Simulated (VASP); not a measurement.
Computed with PBEsol GGA, VASP's PBE PAW potentials (set 64) (plane waves; VASP 6.6.1).

Input for VASP

POSCAR:
```
YSi
3.4974330
  0.9999999409   0.0000000000   0.0000000000
  0.0000000000   0.9999999409   0.0000000000
  0.0000000000   0.0000000000   0.9999999409
Y Si
1 1
direct
  0.0000000000   0.0000000000   0.0000000000
  0.5000000000   0.5000000000   0.5000000000
```

**KPOINTS**
```
Automatic mesh
0
Gamma
9 9 9
0 0 0
```

INCAR:
```
ENCUT  =  530   ! plane-wave cut-off (eV)
ALGO  =  Normal
ISIF  =  3   ! ions, shape and volume
PREC  =  Accurate
SYSTEM  =  YSi
POTIM  =  0.015
NELM  =  100   ! most electronic steps
LREAL  =  F   ! projection in real space or not
LWAVE  =  F
NSW  =  1   ! most ionic steps
LCHARG  =  F
LASPH  =  T
SIGMA  =  0.1   ! width (eV)
IBRION  =  6   ! finite differences
GGA  =  PS   ! PBEsol
NFREE  =  2
ISMEAR  =  1   ! Methfessel-Paxton
EDIFF  =  1E-7
LMAXMIX  =  4   ! l cut-off of mixed one-centre charges
```

POTCAR, in this order: Y_sv Si (PBE.64 set). Program: vasp_std.

What VASP printed:

**OUTCAR**
```
 ion  position               nearest neighbor table
   1  0.000  0.000  0.000-   2 3.03   2 3.03   2 3.03   2 3.03   2 3.03   2 3.03   2 3.03   2 3.03
  LATTYP: Found a simple cubic cell.
 ALAT       =     3.4974327932
 Subroutine PRICEL returns:
 Original cell was already a primitive cell.
 Subroutine GETGRP returns: Found 48 space group operations
The static configuration has the point symmetry O_h .
The dynamic configuration has the point symmetry O_h .
 Subroutine INISYM returns: Found 48 space group operations
 Subroutine IBZKPT returns following result:
 Found     35 irreducible k-points:

 Following reciprocal coordinates:
            Coordinates               Weight
  0.000000  0.000000  0.000000      1.000000
  0.111111  0.000000  0.000000      6.000000
  0.222222  0.000000  0.000000      6.000000
  0.333333  0.000000  0.000000      6.000000
  0.444444  0.000000  0.000000      6.000000
  0.111111  0.111111  0.000000     12.000000
  0.222222  0.111111  0.000000     24.000000
  0.333333  0.111111  0.000000     24.000000
  0.444444  0.111111  0.000000     24.000000
  0.222222  0.222222  0.000000     12.000000
  0.333333  0.222222  0.000000     24.000000
  0.444444  0.222222  0.000000     24.000000
  0.333333  0.333333  0.000000     12.000000
  0.444444  0.333333  0.000000     24.000000
  0.444444  0.444444  0.000000     12.000000
  0.111111  0.111111  0.111111      8.000000
  0.222222  0.111111  0.111111     24.000000
  0.333333  0.111111  0.111111     24.000000
  0.444444  0.111111  0.111111     24.000000
  0.222222  0.222222  0.111111     24.000000
  0.333333  0.222222  0.111111     48.000000
  0.444444  0.222222  0.111111     48.000000
  0.333333  0.333333  0.111111     24.000000
  0.444444  0.333333  0.111111     48.000000
  0.444444  0.444444  0.111111     24.000000
  0.222222  0.222222  0.222222      8.000000
  0.333333  0.222222  0.222222     24.000000
  0.444444  0.222222  0.222222     24.000000
  0.333333  0.333333  0.222222     24.000000
  0.444444  0.333333  0.222222     48.000000
  0.444444  0.444444  0.222222     24.000000
  0.333333  0.333333  0.333333      8.000000
  0.444444  0.333333  0.333333     24.000000
  0.444444  0.444444  0.333333     24.000000
  0.444444  0.444444  0.444444      8.000000
 Subroutine IBZKPT_HF returns following result:
   k-points           NKPTS =     35   k-points in BZ     NKDIM =     35   number of bands    NBANDS=     11
   number of dos      NEDOS =    301   number of ions     NIONS =      2
   total plane-waves  NPLWV =  21952
   dimension x,y,z NGX =    28 NGY =   28 NGZ =   28
   dimension x,y,z NGXF=    56 NGYF=   56 NGZF=   56
   ions per type =               1   1
   PREC   = accura    normal or accurate (medium, high low for compatibility)
   ISTART =      0    job   : 0-new  1-cont  2-samecut
   ICHARG =      2    charge: 1-file 2-atom 10-const
   ISPIN  =      1    spin polarized calculation?
   LNONCOLLINEAR =      F non collinear calculations
   LSORBIT =      F    spin-orbit coupling
   INIWAV =      1    electr: 0-lowe 1-rand  2-diag
   ENCUT  =  530.0 eV  38.95 Ry    6.24 a.u.   6.57  6.57  6.57*2*pi/ulx,y,z
   NELM   =    100;   NELMIN=  2; NELMDL= -5     # of ELM steps
   EDIFF  = 0.1E-06   stopping-criterion for ELM
   LREAL  =      F    real-space projection
   NLSPLINE    = F    spline interpolate recip. space projectors
   LMAXMIX     =    4 max onsite mixed and CHGCAR
   VOSKOWN=      0    Vosko Wilk Nusair interpolation
   EDIFFG = 0.1E-05   stopping-criterion for IOM
   NSW    =     61    number of steps for IOM
   NBLOCK =      1;   KBLOCK =     61    inner block; outer block
   IBRION =      6    ionic relax: 0-MD 1-quasi-New 2-CG
...
```

OSZICAR:
```
...
DAV:   8    -0.135470339676E+02   -0.23006E-06   -0.36568E-06  6645   0.157E-02    0.708E-03
DAV:   9    -0.135470340762E+02   -0.10859E-06   -0.16370E-07  4041   0.323E-03    0.823E-04
DAV:  10    -0.135470340849E+02   -0.86825E-08   -0.21261E-08  2765   0.124E-03
   8 F= -.13547034E+02 E0= -.13546787E+02  d E =-.739893E-03
       N       E                     dE             d eps       ncg     rms          rms(c)
DAV:   1    -0.135833196802E+02   -0.36286E-01   -0.81495E-01  4677   0.756E+00    0.116E+00
DAV:   2    -0.135568378796E+02    0.26482E-01   -0.30232E-02  5322   0.149E+00    0.576E-01
DAV:   3    -0.135469994164E+02    0.98385E-02   -0.22014E-02  5457   0.137E+00    0.111E-01
DAV:   4    -0.135470418544E+02   -0.42438E-04   -0.93313E-04  5387   0.256E-01    0.756E-02
DAV:   5    -0.135470350875E+02    0.67669E-05   -0.14123E-05  6068   0.340E-02    0.241E-02
DAV:   6    -0.135470340395E+02    0.10480E-05   -0.23083E-06  5754   0.146E-02    0.461E-03
DAV:   7    -0.135470340762E+02   -0.36720E-07   -0.10702E-07  3724   0.288E-03
   9 F= -.13547034E+02 E0= -.13546787E+02  d E =-.740263E-03
       N       E                     dE             d eps       ncg     rms          rms(c)
DAV:   1    -0.135670248127E+02   -0.19991E-01   -0.69261E-01  4727   0.699E+00    0.720E-01
DAV:   2    -0.135549451549E+02    0.12080E-01   -0.20154E-02  5495   0.121E+00    0.381E-01
DAV:   3    -0.135475465051E+02    0.73986E-02   -0.11034E-02  5532   0.996E-01    0.811E-02
DAV:   4    -0.135472720021E+02    0.27450E-03   -0.61559E-04  5531   0.219E-01    0.465E-02
DAV:   5    -0.135470400520E+02    0.23195E-03   -0.13824E-04  5732   0.110E-01    0.740E-03
DAV:   6    -0.135470343225E+02    0.57296E-05   -0.83319E-06  5851   0.244E-02    0.326E-03
DAV:   7    -0.135470339445E+02    0.37794E-06   -0.18783E-07  4957   0.366E-03    0.352E-04
DAV:   8    -0.135470339893E+02   -0.44799E-07   -0.10133E-08  3032   0.881E-04
  10 F= -.13547034E+02 E0= -.13546787E+02  d E =-.739907E-03
       N       E                     dE             d eps       ncg     rms          rms(c)
DAV:   1    -0.135836298656E+02   -0.36596E-01   -0.82550E-01  4618   0.769E+00    0.116E+00
DAV:   2    -0.135567920516E+02    0.26838E-01   -0.28334E-02  5453   0.147E+00    0.575E-01
DAV:   3    -0.135469956367E+02    0.97964E-02   -0.21533E-02  5473   0.135E+00    0.108E-01
DAV:   4    -0.135470415955E+02   -0.45959E-04   -0.89463E-04  5443   0.250E-01    0.734E-02
DAV:   5    -0.135470348030E+02    0.67924E-05   -0.13703E-05  6099   0.337E-02    0.218E-02
DAV:   6    -0.135470340552E+02    0.74784E-06   -0.21009E-06  5759   0.138E-02    0.474E-03
DAV:   7    -0.135470340805E+02   -0.25301E-07   -0.97525E-08  3723   0.280E-03
  11 F= -.13547034E+02 E0= -.13546787E+02  d E =-.740263E-03
       N       E                     dE             d eps       ncg     rms          rms(c)
DAV:   1    -0.135713795552E+02   -0.24346E-01   -0.69183E-01  4657   0.699E+00    0.733E-01
DAV:   2    -0.135576116160E+02    0.13768E-01   -0.17131E-02  5425   0.115E+00    0.383E-01
DAV:   3    -0.135481370482E+02    0.94746E-02   -0.10800E-02  5569   0.984E-01    0.868E-02
DAV:   4    -0.135475313461E+02    0.60570E-03   -0.61969E-04  5448   0.221E-01    0.484E-02
DAV:   5    -0.135470397254E+02    0.49162E-03   -0.11561E-04  5877   0.100E-01    0.127E-02
DAV:   6    -0.135470304344E+02    0.92910E-05   -0.72538E-06  5829   0.225E-02    0.672E-03
DAV:   7    -0.135470308063E+02   -0.37186E-06   -0.21031E-07  4807   0.383E-03    0.983E-04
DAV:   8    -0.135470332737E+02   -0.24674E-05   -0.20075E-08  3002   0.121E-03    0.390E-04
DAV:   9    -0.135470337964E+02   -0.52270E-06   -0.48477E-09  2801   0.576E-04    0.154E-04
DAV:  10    -0.135470339892E+02   -0.19284E-06   -0.11512E-09  2705   0.271E-04    0.523E-05
DAV:  11    -0.135470340653E+02   -0.76070E-07   -0.39658E-10  2618   0.149E-04
  12 F= -.13547034E+02 E0= -.13546787E+02  d E =-.739896E-03
       N       E                     dE             d eps       ncg     rms          rms(c)
DAV:   1    -0.135834335711E+02   -0.36400E-01   -0.83199E-01  4697   0.775E+00    0.116E+00
DAV:   2    -0.135568269731E+02    0.26607E-01   -0.29518E-02  5431   0.148E+00    0.577E-01
DAV:   3    -0.135469998402E+02    0.98271E-02   -0.21810E-02  5501   0.136E+00    0.110E-01
DAV:   4    -0.135470418822E+02   -0.42042E-04   -0.90589E-04  5494   0.252E-01    0.744E-02
DAV:   5    -0.135470347938E+02    0.70885E-05   -0.13831E-05  6008   0.340E-02    0.222E-02
DAV:   6    -0.135470340559E+02    0.73785E-06   -0.19742E-06  5886   0.135E-02    0.433E-03
DAV:   7    -0.135470340786E+02   -0.22729E-07   -0.87707E-08  3616   0.268E-03
  13 F= -.13547034E+02 E0= -.13546787E+02  d E =-.740256E-03
       N       E                     dE             d eps       ncg     rms          rms(c)
DAV:   1    -0.135597525797E+02   -0.12719E-01   -0.72535E-01  1650   0.866E+00    0.494E-01
DAV:   2    -0.135545411763E+02    0.52114E-02   -0.37844E-02  1989   0.175E+00    0.296E-01
DAV:   3    -0.135471473262E+02    0.73939E-02   -0.41521E-03  1982   0.628E-01    0.838E-02
DAV:   4    -0.135451167975E+02    0.20305E-02   -0.90464E-04  2141   0.281E-01    0.514E-02
DAV:   5    -0.135449618355E+02    0.15496E-03   -0.56914E-05  2035   0.789E-02    0.230E-02
DAV:   6    -0.135449307576E+02    0.31078E-04   -0.51867E-06  1983   0.200E-02    0.435E-03
DAV:   7    -0.135449351813E+02   -0.44237E-05   -0.40728E-07  1910   0.608E-03    0.124E-03
DAV:   8    -0.135449342319E+02    0.94939E-06   -0.45417E-08  1080   0.255E-03    0.368E-04
DAV:   9    -0.135449342109E+02    0.20954E-07   -0.91272E-09  1032   0.862E-04
  14 F= -.13544934E+02 E0= -.13544444E+02  d E =-.147185E-02
       N       E                     dE             d eps       ncg     rms          rms(c)
DAV:   1    -0.135387610150E+02    0.61732E-02   -0.12596E+00  1650   0.116E+01    0.477E-01
DAV:   2    -0.135449620359E+02   -0.62010E-02   -0.66780E-02  1872   0.206E+00    0.249E-01
DAV:   3    -0.135449530119E+02    0.90240E-05   -0.10520E-03  1979   0.265E-01    0.124E-01
DAV:   4    -0.135449345471E+02    0.18465E-04   -0.10452E-04  2487   0.115E-01    0.238E-02
DAV:   5    -0.135449345449E+02    0.21757E-08   -0.13290E-05  1938   0.321E-02    0.721E-03
DAV:   6    -0.135449341427E+02    0.40220E-06   -0.18547E-06  1899   0.166E-02    0.206E-03
DAV:   7    -0.135449341414E+02    0.13038E-08   -0.32752E-07  1776   0.548E-03
  15 F= -.13544934E+02 E0= -.13544444E+02  d E =-.147184E-02
       N       E                     dE             d eps       ncg     rms          rms(c)
DAV:   1    -0.135425165424E+02    0.24176E-02   -0.47765E-01  1650   0.706E+00    0.777E-02
DAV:   2    -0.135449394100E+02   -0.24229E-02   -0.25531E-02  1908   0.126E+00    0.484E-02
DAV:   3    -0.135449461895E+02   -0.67795E-05   -0.28183E-04  2236   0.129E-01    0.314E-02
DAV:   4    -0.135449346638E+02    0.11526E-04   -0.39929E-05  1937   0.558E-02    0.109E-02
DAV:   5    -0.135449341550E+02    0.50884E-06   -0.49889E-06  1961   0.176E-02    0.560E-03
DAV:   6    -0.135449340558E+02    0.99124E-07   -0.54741E-07  1946   0.576E-03
  16 F= -.13544934E+02 E0= -.13544443E+02  d E =-.147191E-02
       N       E                     dE             d eps       ncg     rms          rms(c)
DAV:   1    -0.135450920878E+02   -0.15793E-03   -0.13901E-01  1671   0.185E+00    0.484E-01
DAV:   2    -0.135450268933E+02    0.65194E-04   -0.33647E-03  2012   0.435E-01    0.222E-01
DAV:   3    -0.135449334735E+02    0.93420E-04   -0.34668E-04  1869   0.141E-01    0.304E-02
DAV:   4    -0.135449349990E+02   -0.15255E-05   -0.25335E-05  1967   0.379E-02    0.203E-02
DAV:   5    -0.135449340688E+02    0.93020E-06   -0.28025E-06  2553   0.179E-02    0.301E-03
DAV:   6    -0.135449340574E+02    0.11338E-07   -0.42915E-07  1878   0.578E-03
  17 F= -.13544934E+02 E0= -.13544443E+02  d E =-.147186E-02
```

File OUTCAR:
```
------------------------ aborting loop because EDIFF is reached ----------------------------------------
  FORCE on cell =-STRESS in cart. coord.  units (eV):
  Direction    XX          YY          ZZ          XY          YZ          ZX
  --------------------------------------------------------------------------------------
  Total        0.0065699      0.0104998      0.0104998     -0.0000000      0.0000000      0.0000000
  in kB        0.2460475      0.3932277      0.3932277     -0.0000000      0.0000000      0.0000000
  external PRESSURE =       0.3441677 kB  Pullay stress =       0.0000000 kB
  volume of cell :       42.78
      direct lattice vectors                 reciprocal lattice vectors
     3.497432793  0.000000000  0.000000000     0.285924007  0.000000000  0.000000000
     0.000000000  3.497432793  0.000000000     0.000000000  0.285924007  0.000000000
     0.000000000  0.000000000  3.497432793     0.000000000  0.000000000  0.285924007
 POSITION                                       TOTAL-FORCE (eV/Angst)
 -----------------------------------------------------------------------------------
      0.00000      0.00000      0.00000        -0.053082      0.000000     -0.000000
      1.73372      1.74872      1.74872         0.053082     -0.000000      0.000000
 -----------------------------------------------------------------------------------
    total drift:                                0.000287     -0.000000     -0.000000
  FREE ENERGIE OF THE ION-ELECTRON SYSTEM (eV)
  ---------------------------------------------------
  free  energy   TOTEN  =       -13.5449340574 eV

  energy  without entropy=      -13.5434621994  energy(sigma->0) =      -13.54444344

   1 f  =    6.371704 THz    40.034598 2PiTHz  212.537175 cm-1    26.351239 meV
             X         Y         Z           dx          dy          dz
      0.000000  0.000000  0.000000     0.490205    0.000000   -0.000000
      1.748716  1.748716  1.748716    -0.871607   -0.000000    0.000000

   2 f  =    6.371704 THz    40.034598 2PiTHz  212.537175 cm-1    26.351239 meV
             X         Y         Z           dx          dy          dz
      0.000000  0.000000  0.000000     0.000000   -0.490205    0.000000
      1.748716  1.748716  1.748716     0.000000    0.871607    0.000000

   3 f  =    6.371704 THz    40.034598 2PiTHz  212.537175 cm-1    26.351239 meV
             X         Y         Z           dx          dy          dz
      0.000000  0.000000  0.000000    -0.000000   -0.000000   -0.490205
      1.748716  1.748716  1.748716     0.000000    0.000000    0.871607

   4 f/i=    0.001785 THz     0.011217 2PiTHz    0.059548 cm-1     0.007383 meV
             X         Y         Z           dx          dy          dz
      0.000000  0.000000  0.000000    -0.871607   -0.000000   -0.000000
      1.748716  1.748716  1.748716    -0.490205    0.000000    0.000000

   5 f/i=    0.001785 THz     0.011217 2PiTHz    0.059548 cm-1     0.007383 meV
             X         Y         Z           dx          dy          dz
      0.000000  0.000000  0.000000     0.000000    0.871607   -0.000000
      1.748716  1.748716  1.748716     0.000000    0.490205    0.000000

   6 f/i=    0.001785 THz     0.011217 2PiTHz    0.059548 cm-1     0.007383 meV
             X         Y         Z           dx          dy          dz
      0.000000  0.000000  0.000000    -0.000000   -0.000000   -0.871607
      1.748716  1.748716  1.748716     0.000000    0.000000   -0.490205

 ELASTIC MODULI CONTR FROM IONIC RELAXATION (kBar)
 Direction    XX          YY          ZZ          XY          YZ          ZX
 --------------------------------------------------------------------------------
 XX           0.0000      0.0000      0.0000      0.0000      0.0000      0.0000
 YY           0.0000      0.0000      0.0000      0.0000      0.0000      0.0000
 ZZ           0.0000      0.0000      0.0000      0.0000      0.0000      0.0000
 XY           0.0000      0.0000      0.0000      0.0000      0.0000      0.0000
 YZ           0.0000      0.0000      0.0000      0.0000      0.0000      0.0000
 ZX           0.0000      0.0000      0.0000      0.0000      0.0000      0.0000
 --------------------------------------------------------------------------------

 TOTAL ELASTIC MODULI (kBar)
 Direction    XX          YY          ZZ          XY          YZ          ZX
 --------------------------------------------------------------------------------
 XX        -349.6201   1382.3660   1382.3660     -0.0000     -0.0000      0.0000
 YY        1382.3660   -349.6201   1382.3660      0.0000     -0.0000      0.0000
 ZZ        1382.3660   1382.3660   -349.6201      0.0000     -0.0000      0.0000
 XY          -0.0000      0.0000      0.0000   -531.3157      0.0000      0.0000
 YZ          -0.0000     -0.0000     -0.0000      0.0000   -531.3157      0.0000
 ZX           0.0000      0.0000      0.0000      0.0000      0.0000   -531.3157
 --------------------------------------------------------------------------------
```
(Selected blocks of OUTCAR.)

Finite-difference elastic constants of metals are sensitive to mesh and smearing; shear constants can be off by tens of GPa.

The structure was generated: YSi was put into the CsCl type (Pm-3m), which need not be its known phase. It was relaxed first. The electron count is odd and the run is not spin-polarised, which forces a metal.
